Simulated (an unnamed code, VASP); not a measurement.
# HfS2: VASP beside the unnamed code, part 2 of 3

Wanted: the spread between two codes on one cell, functional and k mesh. The cell is taken from a series of runs on this material, whose earlier steps may have relaxed, scaled, displaced or heated it; both programs get it as it stands.

VASP 6.6.1 and the unnamed code.

So far: Set-up; the unnamed code: zone-centre phonons, PBE, pair 1.

## Step 3: VASP: zone-centre phonons, PBE, pair 1

Level of this step: PBE; plane waves and PAW (Hf_pv, S) (VASP).

The same cell, functional and mesh now go to VASP, with its own data sets.

Lines of VASP's logs that name or quote its potential files are left out.

INCAR reads:

```
SYSTEM = HfS2
PREC = Accurate
ENCUT = 500
EDIFF = 1E-08
NELM = 120
ISMEAR = 0
SIGMA = 0.01
LREAL = .FALSE.
ALGO = Normal
GGA = PE
NBANDS = 17
LASPH = .TRUE.
LORBIT = 11
LWAVE = .FALSE.
LCHARG = .FALSE.
ISIF = 2
IBRION = 8
GGA_COMPAT = .FALSE.
EFERMI = MIDGAP
NELMDL = -8
KPAR = 2
```

POSCAR reads:

```
HfS2
1.0
    3.6884475614      0.0000000000      0.0000000000
   -1.8442237807      3.1626626621      0.0000000000
    0.0000000000      0.0000000000     29.5040000000
Hf S
1 2
Direct
    0.0000000000      0.0000000000      0.3389370933
    0.3340303218      0.6680606436      0.3876777275
    0.6659696782      0.3319393564      0.2901964591
```

KPOINTS reads:

```
Automatic mesh
0
Gamma
9 9 1
0 0 0
```

PAW data sets: Hf_pv and S (PBE family, release 64).

Run with:

```bash
mpirun -np 2 vasp_std
```

Numbers of over 12 decimals in the logs are rounded to 6 here.

The log of the run:

```text
[banner, memory and clock lines left out]
running    2 mpi-ranks, on    1 nodes
 distrk:  each k-point on    1 cores,    2 groups
 distr:  one band on    1 cores,    1 groups

 POSCAR found type information on POSCAR HfS
 POSCAR found :  2 types and       3 ions
 LDA part: xc-table for (Slater+PW92), standard interpolation
 POSCAR, INCAR and KPOINTS ok, starting setup
 FFT: planning ... GRIDC
 FFT: planning ... GRID_SOFT
 FFT: planning ... GRID
 WAVECAR not read
 entering main loop
       N       E                     dE             d eps       ncg     rms          rms(c)
DAV:   1     0.111414862590E+03    0.11141E+03   -0.88544E+03  1050   0.878E+02
DAV:   2    -0.958268668520E+01   -0.12100E+03   -0.11723E+03  1185   0.166E+02
DAV:   3    -0.246264488264E+02   -0.15044E+02   -0.14997E+02  1154   0.577E+01
DAV:   4    -0.248495158680E+02   -0.22307E+00   -0.22247E+00  1276   0.877E+00
DAV:   5    -0.248549874789E+02   -0.54716E-02   -0.54687E-02  1219   0.130E+00
DAV:   6    -0.248552202914E+02   -0.23281E-03   -0.23258E-03  1292   0.265E-01
DAV:   7    -0.248552324513E+02   -0.12160E-04   -0.12157E-04  1243   0.578E-02
DAV:   8    -0.248552330999E+02   -0.64858E-06   -0.64846E-06  1300   0.131E-02    0.472E+01
DAV:   9    -0.230247145400E+02    0.18305E+01   -0.52958E+00   992   0.108E+01    0.357E+01
DAV:  10    -0.230771845976E+02   -0.52470E-01   -0.25794E+00  1183   0.902E+00    0.858E+00
DAV:  11    -0.229194479826E+02    0.15774E+00   -0.69596E-01  1052   0.456E+00    0.255E+00
DAV:  12    -0.229182173092E+02    0.12307E-02   -0.49070E-02  1269   0.135E+00    0.842E-01
DAV:  13    -0.229179473930E+02    0.26992E-03   -0.49751E-03  1098   0.367E-01    0.328E-01
DAV:  14    -0.229177047583E+02    0.24263E-03   -0.44379E-04  1274   0.118E-01    0.147E-01
[...]
DAV:  23    -0.229181757762E+02   -0.49248E-05   -0.97076E-08  1093   0.105E-03    0.999E-04
DAV:  24    -0.229181810400E+02   -0.52638E-05   -0.17079E-07  1052   0.103E-03    0.623E-04
DAV:  25    -0.229181823304E+02   -0.12904E-05   -0.20415E-08  1082   0.359E-04    0.612E-04
DAV:  26    -0.229181831808E+02   -0.85037E-06   -0.76259E-09   930   0.232E-04    0.209E-04
DAV:  27    -0.229181834314E+02   -0.25064E-06   -0.21063E-09  1013   0.127E-04    0.782E-05
DAV:  28    -0.229181835033E+02   -0.71885E-07    0.46569E-11   920   0.583E-05    0.444E-05
DAV:  29    -0.229181835318E+02   -0.28488E-07    0.14663E-10   836   0.415E-05    0.304E-05
DAV:  30    -0.229181835349E+02   -0.30836E-08    0.27025E-10   913   0.139E-05
   1 F= -.22918184E+02 E0= -.22918184E+02  d E =0.000000E+00
 Linear response reoptimize wavefunctions to high precision
DAV:   1    -0.229181835372E+02   -0.23610E-08    0.26943E-10   829   0.104E-05
DAV:   2    -0.229181835372E+02    0.53660E-10    0.27681E-10   569   0.310E-06
 Linear response DOF=           6
 Linear response progress:
  Degree of freedom:   1/  6
       N       E                     dE             d eps       ncg     rms          rms(c)
RMM:   1    -0.222788996942E+00   -0.22279E+00    0.36639E+00   956   0.119E+01
RMM:   2    -0.225161891053E+00   -0.23729E-02   -0.37712E-02  1324   0.128E+00    0.497E-01
RMM:   3    -0.224587713257E+00    0.57418E-03   -0.16831E-03  1722   0.210E-01    0.212E-01
RMM:   4    -0.224146917651E+00    0.44080E-03   -0.17486E-04  1802   0.783E-02    0.135E-01
RMM:   5    -0.223708123946E+00    0.43879E-03   -0.51012E-05  1668   0.502E-02    0.911E-03
RMM:   6    -0.223689527349E+00    0.18597E-04   -0.40099E-06  1822   0.118E-02    0.662E-03
RMM:   7    -0.223695470195E+00   -0.59428E-05   -0.10020E-06  1829   0.563E-03    0.511E-03
RMM:   8    -0.223689486848E+00    0.59833E-05    0.62622E-07  1845   0.220E-03    0.231E-03
RMM:   9    -0.223688121395E+00    0.13655E-05    0.15443E-06  1874   0.962E-04    0.379E-04
RMM:  10    -0.223688048653E+00    0.72742E-07    0.10446E-06  2047   0.336E-04    0.451E-05
RMM:  11    -0.223688183372E+00   -0.13472E-06    0.56081E-07  1979   0.182E-04    0.609E-05
RMM:  12    -0.223688144872E+00    0.38501E-07    0.32214E-07  2025   0.119E-04    0.316E-05
RMM:  13    -0.223688106950E+00    0.37922E-07    0.15049E-07  2010   0.909E-05    0.610E-06
RMM:  14    -0.223688095913E+00    0.11037E-07    0.55967E-08  2014   0.759E-05    0.509E-06
[...]
RMM:  10    -0.223294971236E+00   -0.24291E-06    0.19933E-06  2052   0.344E-04    0.778E-05
RMM:  11    -0.223295151289E+00   -0.18005E-06    0.87713E-07  1971   0.178E-04    0.512E-05
RMM:  12    -0.223295107386E+00    0.43903E-07    0.53305E-07  2099   0.109E-04    0.462E-05
RMM:  13    -0.223295069173E+00    0.38213E-07    0.27807E-07  2034   0.825E-05    0.715E-06
RMM:  14    -0.223295054238E+00    0.14935E-07    0.13860E-07  2052   0.679E-05    0.301E-06
RMM:  15    -0.223295051806E+00    0.24319E-08    0.72048E-08  1815   0.597E-05    0.716E-06
 first order change of Fermi-energy   0.20009E-02
 force on displaced ion       1 direction 2 :   0.000  -3.329  -0.261
 Linear response progress:
  Degree of freedom:   3/  6
       N       E                     dE             d eps       ncg     rms          rms(c)
RMM:   1    -0.279546014970E+00   -0.27955E+00    0.35805E+00   957   0.116E+01
RMM:   2    -0.282397737627E+00   -0.28517E-02   -0.38167E-02  1340   0.129E+00    0.421E-01
[...]
force on displaced ion       1 direction 3 :  -0.000  -0.261 -16.582
 Linear response progress:
  Degree of freedom:   4/  6
       N       E                     dE             d eps       ncg     rms          rms(c)
RMM:   1    -0.103422368711E+00   -0.10342E+00    0.21487E-02  3479   0.192E+00
RMM:   2    -0.103517555968E+00   -0.95187E-04   -0.31649E-03  2366   0.340E-01    0.455E-01
RMM:   3    -0.103897999832E+00   -0.38044E-03   -0.45367E-04  2433   0.109E-01    0.272E-01
RMM:   4    -0.104619922714E+00   -0.72192E-03   -0.39049E-04  2383   0.969E-02    0.260E-02
RMM:   5    -0.104438412867E+00    0.18151E-03   -0.30115E-05  2496   0.272E-02    0.158E-02
RMM:   6    -0.104417793525E+00    0.20619E-04   -0.32423E-06  2566   0.881E-03    0.744E-03
RMM:   7    -0.104460768475E+00   -0.42975E-04   -0.13472E-06  2364   0.538E-03    0.266E-03
RMM:   8    -0.104452966100E+00    0.78024E-05   -0.96865E-08  2528   0.134E-03    0.186E-03
RMM:   9    -0.104451762313E+00    0.12038E-05   -0.27023E-07  2616   0.412E-04    0.141E-03
RMM:  10    -0.104446405816E+00    0.53565E-05   -0.18603E-08  2282   0.939E-04    0.766E-04
RMM:  11    -0.104445902303E+00    0.50351E-06   -0.20336E-07  2584   0.262E-04    0.200E-04
RMM:  12    -0.104446086798E+00   -0.18450E-06    0.26766E-08  2697   0.919E-05    0.132E-04
RMM:  13    -0.104446421761E+00   -0.33496E-06    0.10607E-07  2406   0.823E-05    0.133E-05
RMM:  14    -0.104446494416E+00   -0.72655E-07    0.21865E-07  2622   0.586E-05    0.123E-05
RMM:  15    -0.104446463045E+00    0.31372E-07    0.15997E-07  2679   0.466E-05    0.383E-06
RMM:  16    -0.104446473548E+00   -0.10503E-07    0.85638E-08  2299   0.429E-05    0.489E-07
RMM:  17    -0.104446475530E+00   -0.19819E-08    0.99203E-08  1793   0.424E-05    0.154E-06
 first order change of Fermi-energy  -0.44023E-03
 force on displaced ion       2 direction 1 :  -4.419   0.007  -0.001
 Linear response progress:
  Degree of freedom:   5/  6
       N       E                     dE             d eps       ncg     rms          rms(c)
RMM:   1    -0.103326985717E+00   -0.10333E+00    0.19758E-02  2104   0.192E+00
RMM:   2    -0.103291131220E+00    0.35854E-04   -0.33776E-03  1444   0.349E-01    0.456E-01
RMM:   3    -0.103674025802E+00   -0.38289E-03   -0.44169E-04  1480   0.110E-01    0.273E-01
RMM:   4    -0.104395274951E+00   -0.72125E-03   -0.37657E-04  1438   0.961E-02    0.258E-02
RMM:   5    -0.104217360949E+00    0.17791E-03   -0.29598E-05  1508   0.269E-02    0.158E-02
RMM:   6    -0.104195703634E+00    0.21657E-04   -0.34260E-06  1579   0.887E-03    0.744E-03
RMM:   7    -0.104237969185E+00   -0.42266E-04   -0.12049E-06  1428   0.527E-03    0.269E-03
RMM:   8    -0.104230890313E+00    0.70789E-05   -0.89466E-08  1557   0.129E-03    0.189E-03
RMM:   9    -0.104229388080E+00    0.15022E-05   -0.37568E-07  1609   0.436E-04    0.136E-03
RMM:  10    -0.104224578008E+00    0.48101E-05   -0.36507E-07  1411   0.869E-04    0.631E-04
RMM:  11    -0.104224232939E+00    0.34507E-06   -0.71905E-07  1573   0.244E-04    0.164E-04
RMM:  12    -0.104224382384E+00   -0.14945E-06   -0.30035E-07  1661   0.967E-05    0.114E-04
RMM:  13    -0.104224610073E+00   -0.22769E-06   -0.24872E-07  1522   0.784E-05    0.456E-05
RMM:  14    -0.104224806772E+00   -0.19670E-06   -0.14103E-07  1508   0.767E-05    0.166E-05
[...]
RMM:  19    -0.104224754420E+00    0.86755E-08   -0.21531E-07  1445   0.514E-05    0.223E-06
RMM:  20    -0.104224759048E+00   -0.46273E-08   -0.21969E-07  1190   0.502E-05    0.323E-07
RMM:  21    -0.104224759480E+00   -0.43263E-09   -0.21144E-07  1081   0.501E-05    0.235E-07
RMM:  22    -0.104224761451E+00   -0.19711E-08   -0.21457E-07  1304   0.504E-05    0.348E-07
RMM:  23    -0.104224760245E+00    0.12063E-08   -0.21147E-07  1046   0.500E-05    0.167E-07
RMM:  24    -0.104224759694E+00    0.55060E-09   -0.21225E-07  1079   0.501E-05    0.257E-07
RMM:  25    -0.104224759431E+00    0.26340E-09   -0.21191E-07  1045   0.501E-05    0.102E-07
RMM:  26    -0.104224759534E+00   -0.10335E-09   -0.21030E-07   942   0.501E-05    0.790E-08
 first order change of Fermi-energy  -0.48041E-01
 force on displaced ion       2 direction 2 :   0.000  -4.506  -0.124
 Linear response progress:
  Degree of freedom:   6/  6
       N       E                     dE             d eps       ncg     rms          rms(c)
RMM:   1    -0.143778334051E+00   -0.14378E+00    0.14960E-02  2106   0.188E+00
RMM:   2    -0.142022741330E+00    0.17556E-02   -0.31306E-03  1435   0.336E-01    0.538E-01
RMM:   3    -0.142037928709E+00   -0.15187E-04   -0.52191E-04  1489   0.103E-01    0.293E-01
RMM:   4    -0.142201453016E+00   -0.16352E-03   -0.16745E-04  1537   0.529E-02    0.505E-02
RMM:   5    -0.142159790750E+00    0.41662E-04   -0.98229E-06  1565   0.153E-02    0.156E-02
RMM:   6    -0.142098957208E+00    0.60834E-04   -0.32964E-06  1424   0.792E-03    0.346E-03
RMM:   7    -0.142111993573E+00   -0.13036E-04   -0.50154E-07  1481   0.257E-03    0.252E-03
RMM:   8    -0.142117121913E+00   -0.51283E-05   -0.48335E-07  1543   0.185E-03    0.810E-04
RMM:   9    -0.142111791902E+00    0.53300E-05    0.18541E-07  1495   0.784E-04    0.802E-04
RMM:  10    -0.142109255923E+00    0.25360E-05    0.53660E-09  1579   0.832E-04    0.346E-04
RMM:  11    -0.142109968386E+00   -0.71246E-06    0.15179E-07  1515   0.208E-04    0.190E-04
RMM:  12    -0.142109317610E+00    0.65078E-06    0.34733E-07  1628   0.444E-04    0.265E-04
RMM:  13    -0.142108854476E+00    0.46313E-06    0.49075E-07  1629   0.207E-04    0.165E-04
RMM:  14    -0.142108725982E+00    0.12849E-06    0.37589E-07  1651   0.147E-04    0.556E-05
[...]
RMM:  19    -0.142108630279E+00    0.12448E-07    0.32735E-07  1534   0.671E-05    0.353E-06
RMM:  20    -0.142108640648E+00   -0.10369E-07    0.31257E-07  1486   0.648E-05    0.216E-06
RMM:  21    -0.142108642159E+00   -0.15112E-08    0.32411E-07  1463   0.612E-05    0.869E-07
RMM:  22    -0.142108641803E+00    0.35637E-09    0.31907E-07  1360   0.601E-05    0.625E-07
RMM:  23    -0.142108641788E+00    0.14788E-10    0.31074E-07  1415   0.601E-05    0.302E-07
RMM:  24    -0.142108641294E+00    0.49352E-09    0.30286E-07  1212   0.594E-05    0.387E-07
RMM:  25    -0.142108641320E+00   -0.25240E-10    0.31131E-07  1155   0.593E-05    0.209E-07
RMM:  26    -0.142108641773E+00   -0.45321E-09    0.31026E-07  1129   0.593E-05    0.353E-08
 first order change of Fermi-energy  -0.39112E+00
 force on displaced ion       2 direction 3 :   0.000  -0.111  -9.872
 Linear response finished
```

From OUTCAR (step 3):

```text
ion  position               nearest neighbor table
   1  0.000  0.000  0.339-   3 2.56   2 2.56   3 2.56   3 2.56   2 2.56   2 2.56
   2  0.334  0.668  0.388-   1 2.56   1 2.56   1 2.56
   3  0.666  0.332  0.290-   1 2.56   1 2.56   1 2.56

  LATTYP: Found a base centered orthorhombic cell.
 ALAT       =     3.6884475614
 B/A-ratio  =     1.7149017897
 C/A-ratio  =     7.9990292688

 Subroutine GETGRP returns: Found  4 space group operations
 (whereof  2 operations were pure point group operations)

The static configuration has the point symmetry C_1h.
 The point group associated with its full space group is C_2h.

 Found     25 irreducible k-points:

   k-points           NKPTS =     25   k-points in BZ     NKDIM =     25   number of bands    NBANDS=     17

   dimension x,y,z NGX =    28 NGY =   28 NGZ =  216
   dimension x,y,z NGXF=    56 NGYF=   56 NGZF=  432

   ENCUT  =  500.0 eV  36.75 Ry    6.06 a.u.   6.72  6.68 53.79*2*pi/ulx,y,z

   NELECT =      22.0000    total number of electrons

 k-points in reciprocal lattice and weights: Automatic mesh
   0.00000000  0.00000000  0.00000000       0.012
   0.11111111 -0.00000000  0.00000000       0.049
   0.22222222  0.00000000  0.00000000       0.049
   0.33333333 -0.00000000  0.00000000       0.049
   0.44444444  0.00000000  0.00000000       0.049
   0.00000000  0.11111111  0.00000000       0.025
   0.11111111  0.11111111  0.00000000       0.049
   0.22222222  0.11111111  0.00000000       0.049
   0.33333333  0.11111111  0.00000000       0.049
[...]
0.00000000  0.44444444  0.00000000       0.025
   0.11111111  0.44444444  0.00000000       0.025

 average (electrostatic) potential at core
       1 -47.0874       2 -94.8598       3 -94.8598

  Total       -0.8369553     -0.3763085     -0.2137951      0.0000000     -0.0024070      0.0000000
  in kB       -3.8961480     -1.7517708     -0.9952470      0.0000000     -0.0112048      0.0000000
  external PRESSURE =      -2.2143886 kB  Pullay stress =       0.0000000 kB

  energy-cutoff  :      500.00
  volume of cell :      344.17
      direct lattice vectors                 reciprocal lattice vectors
     3.688447561  0.000000000  0.000000000     0.271116773  0.158094635  0.000000000
    -1.844223781  3.162662662  0.000000000     0.000000000  0.316189271  0.000000000
     0.000000000  0.000000000 29.504000000     0.000000000  0.000000000  0.033893709

 POSITION                                       TOTAL-FORCE (eV/Angst)
 -----------------------------------------------------------------------------------
      0.00000      0.00000     10.00000         0.000000      0.000000      0.000000
      0.00000      2.11285     11.43804         0.000000     -0.000776     -0.066680
      1.84422      1.04981      8.56196        -0.000000      0.000776      0.066680
 -----------------------------------------------------------------------------------
    total drift:                               -0.000000     -0.000000      0.000008

 Eigenvectors and eigenvalues of the dynamical matrix
 ----------------------------------------------------

   1 f  =    9.342130 THz    58.698334 2PiTHz  311.619916 cm-1    38.635928 meV
             X         Y         Z           dx          dy          dz
      0.000000  0.000000 10.000000     0.000000   -0.000000   -0.000000
      0.000000  2.112850 11.438044     0.000000   -0.016817   -0.706907
      1.844224  1.049812  8.561956    -0.000000    0.016817    0.706907

   2 f  =    9.271238 THz    58.252904 2PiTHz  309.255197 cm-1    38.342740 meV
             X         Y         Z           dx          dy          dz
      0.000000  0.000000 10.000000     0.000000    0.010174    0.513937
      0.000000  2.112850 11.438044     0.000000   -0.012515   -0.606404
      1.844224  1.049812  8.561956    -0.000000   -0.012515   -0.606404

   3 f  =    7.476061 THz    46.973477 2PiTHz  249.374554 cm-1    30.918490 meV
             X         Y         Z           dx          dy          dz
      0.000000  0.000000 10.000000    -0.000000   -0.000000   -0.000000
      0.000000  2.112850 11.438044    -0.000000    0.706907   -0.016817
      1.844224  1.049812  8.561956     0.000000   -0.706907    0.016817

   4 f  =    7.430328 THz    46.686128 2PiTHz  247.849065 cm-1    30.729354 meV
             X         Y         Z           dx          dy          dz
      0.000000  0.000000 10.000000    -0.000000   -0.000000    0.000000
      0.000000  2.112850 11.438044    -0.707107   -0.000000   -0.000000
      1.844224  1.049812  8.561956     0.707107    0.000000   -0.000000

   5 f  =    4.160349 THz    26.140244 2PiTHz  138.774307 cm-1    17.205814 meV
             X         Y         Z           dx          dy          dz
      0.000000  0.000000 10.000000    -0.000000    0.512665   -0.010382
      0.000000  2.112850 11.438044     0.000000   -0.606942    0.012428
      1.844224  1.049812  8.561956     0.000000   -0.606942    0.012428

   6 f  =    4.064893 THz    25.540478 2PiTHz  135.590247 cm-1    16.811041 meV
             X         Y         Z           dx          dy          dz
      0.000000  0.000000 10.000000     0.514610    0.000000   -0.000000
      0.000000  2.112850 11.438044    -0.606291   -0.000000    0.000000
      1.844224  1.049812  8.561956    -0.606291   -0.000000   -0.000000

   7 f/i=    0.001067 THz     0.006707 2PiTHz    0.035608 cm-1     0.004415 meV
             X         Y         Z           dx          dy          dz
      0.000000  0.000000 10.000000     0.000000   -0.006680   -0.857740
      0.000000  2.112850 11.438044     0.000000   -0.002928   -0.363470
      1.844224  1.049812  8.561956     0.000000   -0.002928   -0.363470

   8 f/i=    0.002280 THz     0.014323 2PiTHz    0.076038 cm-1     0.009427 meV
             X         Y         Z           dx          dy          dz
      0.000000  0.000000 10.000000     0.857424    0.000000    0.000000
      0.000000  2.112850 11.438044     0.363884    0.000000    0.000000
      1.844224  1.049812  8.561956     0.363884    0.000000    0.000000

   9 f/i=    0.007432 THz     0.046700 2PiTHz    0.247921 cm-1     0.030738 meV
             X         Y         Z           dx          dy          dz
      0.000000  0.000000 10.000000     0.000000   -0.858502    0.006566
      0.000000  2.112850 11.438044     0.000000   -0.362569    0.003063
      1.844224  1.049812  8.561956     0.000000   -0.362569    0.003063

 ELASTIC MODULI CONTR FROM IONIC RELAXATION (kBar)
 Direction    XX          YY          ZZ          XY          YZ          ZX
 --------------------------------------------------------------------------------
 XX         -86.4498    -61.2031   -127.9705     -0.0000     42.2310      0.0000
 YY         -61.2031    -88.4325   -128.5219     -0.0000    -46.9339      0.0000
 ZZ        -127.9705   -128.5219   -221.3203     -0.0000     -2.0879      0.0000
 XY          -0.0000     -0.0000     -0.0000    -13.2423      0.0000     41.0542
 YZ          42.2310    -46.9339     -2.0879      0.0000   -151.5106     -0.0000
 ZX           0.0000      0.0000      0.0000     41.0542     -0.0000   -127.2772
 --------------------------------------------------------------------------------
```

## Step 4: Differences

Known differences besides the potentials themselves: fixed occupations in the unnamed code, narrow Gaussian smearing in VASP; the unnamed code cuts the interaction across the vacuum, VASP repeats the sheet without a dipole correction; the data sets hold 38 valence electrons in the unnamed code (on its PAW soft_1 files) and 22 in VASP; the cutoff is 420 eV in the unnamed code and 500 eV in VASP. Total energies have different zeros and are not compared.

Both answers:

| quantity | unnamed code | VASP | difference |
| --- | --- | --- | --- |
| optical mode 1 (cm⁻¹) | 138.4 | 135.6 | +2.09 % |
| optical mode 2 (cm⁻¹) | 141.2 | 138.8 | +1.75 % |
| optical mode 3 (cm⁻¹) | 248.8 | 247.8 | +0.40 % |
| optical mode 4 (cm⁻¹) | 250.4 | 249.4 | +0.42 % |
| optical mode 5 (cm⁻¹) | 309.8 | 309.3 | +0.17 % |
| optical mode 6 (cm⁻¹) | 311.4 | 311.6 | -0.06 % |

Modes are paired by rising frequency, not by their patterns, so a pair may set unlike modes beside each other; they are those without the splitting of longitudinal modes. Where the cell holds vacuum, a pressure given here is an average over it and none of the material.

[end of part 2 of 3]

[Lines on the potential files, build, host, timing and source positions are cut from VASP's logs without a mark.]

[Logs are printed without paths, hosts, clocks, repeated set-up lines and the standing remarks that a program may print on its own settings, such as how far it seeks lower states.]

[Hosts, paths, dates, database ids (printed as entryN), source tags and the programs' standing remarks are cut or masked in the printed files.]

[VASP runs that did not converge can be left out without a line of their own.]
